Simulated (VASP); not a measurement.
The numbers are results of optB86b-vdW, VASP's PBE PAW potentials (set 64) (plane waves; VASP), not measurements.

A VASP calculation is set up with these files.

File POSCAR:
```
NbN
1
    0.0000000000     2.1793882359     2.1793882359
    2.1793882359     0.0000000000     2.1793882359
    2.1793882359     2.1793882359     0.0000000000
Nb N
1 1
Direct
  0.0000000000   0.0000000000   0.0000000000
  0.5000000000   0.5000000000   0.5000000000
```

### INCAR
```
AGGAC  =  0.0
ALGO  =  Normal
EDIFF  =  1E-7
ENCUT  =  520
GGA  =  MK
ISIF  =  2
ISMEAR  =  1
LASPH  =  .True.
LCHARG  =  .False.
LMAXMIX  =  4
LREAL  =  .False.
LUSE_VDW  =  .True.
LWAVE  =  .False.
NELM  =  100
PARAM1  =  0.1234
PARAM2  =  1.0
PREC  =  Accurate
SIGMA  =  0.1
SYSTEM  =  NbN
```

KPOINTS:
```
Automatic mesh
0
Gamma
14 14 14
0 0 0
```

POTCAR, in this order: Nb_sv N (PBE.64 set). Program: vasp_std.

The resulting files:

### OSZICAR
```
       N       E                     dE             d eps       ncg     rms          rms(c)
DAV:   1     0.176107859450E+03    0.17611E+03   -0.10657E+04  2704   0.147E+03
DAV:   2    -0.973089248853E+01   -0.18584E+03   -0.17914E+03  3150   0.507E+02
DAV:   3    -0.197182511533E+02   -0.99874E+01   -0.96318E+01  3873   0.998E+01
DAV:   4    -0.202631617877E+02   -0.54491E+00   -0.54351E+00  3895   0.230E+01
DAV:   5    -0.202837239622E+02   -0.20562E-01   -0.20555E-01  4109   0.348E+00    0.132E+01
DAV:   6    -0.169559164523E+02    0.33278E+01   -0.15548E+01  4344   0.387E+01    0.466E+00
DAV:   7    -0.168265348953E+02    0.12938E+00   -0.75727E-01  3866   0.100E+01    0.288E+00
DAV:   8    -0.168164653019E+02    0.10070E-01   -0.17149E-01  3666   0.446E+00    0.919E-01
DAV:   9    -0.168122605511E+02    0.42048E-02   -0.35644E-02  3687   0.190E+00    0.442E-01
DAV:  10    -0.168124787292E+02   -0.21818E-03   -0.21199E-03  3843   0.605E-01    0.177E-01
DAV:  11    -0.168123658196E+02    0.11291E-03   -0.72568E-04  3385   0.272E-01    0.395E-02
DAV:  12    -0.168123636416E+02    0.21780E-05   -0.39589E-05  3620   0.788E-02    0.754E-03
DAV:  13    -0.168123636742E+02   -0.32583E-07   -0.22244E-06  4414   0.189E-02    0.609E-03
DAV:  14    -0.168123639266E+02   -0.25242E-06   -0.25821E-07  2758   0.757E-03    0.298E-03
DAV:  15    -0.168123639355E+02   -0.88794E-08   -0.64195E-08  1692   0.399E-03
   1 F= -.16812364E+02 E0= -.16812140E+02  d E =-.670880E-03
```

File OUTCAR:
```
------------------------ aborting loop because EDIFF is reached ----------------------------------------
  FORCE on cell =-STRESS in cart. coord.  units (eV):
  Direction    XX          YY          ZZ          XY          YZ          ZX
  --------------------------------------------------------------------------------------
  Total        1.3650887      1.3650887      1.3650887     -0.0000000     -0.0000000      0.0000000
  in kB      105.6422528    105.6422528    105.6422528     -0.0000000     -0.0000000      0.0000000
  external PRESSURE =     105.6422528 kB  Pullay stress =       0.0000000 kB
  volume of cell :       20.70
      direct lattice vectors                 reciprocal lattice vectors
     0.000000000  2.179388236  2.179388236    -0.229422180  0.229422180  0.229422180
     2.179388236  0.000000000  2.179388236     0.229422180 -0.229422180  0.229422180
     2.179388236  2.179388236  0.000000000     0.229422180  0.229422180 -0.229422180
  FREE ENERGIE OF THE ION-ELECTRON SYSTEM (eV)
  ---------------------------------------------------
  free  energy   TOTEN  =       -16.8123639355 eV

  energy  without entropy=      -16.8116930558  energy(sigma->0) =      -16.81214031
```
(Selected blocks of OUTCAR.)

The compound is NbN in the rock salt structure, the cubic δ form, which competes with hexagonal ones. This cell is one point of a volume scan, at 0.97 of the reference volume. VASP warned that the highest band is occupied, so more bands are needed.
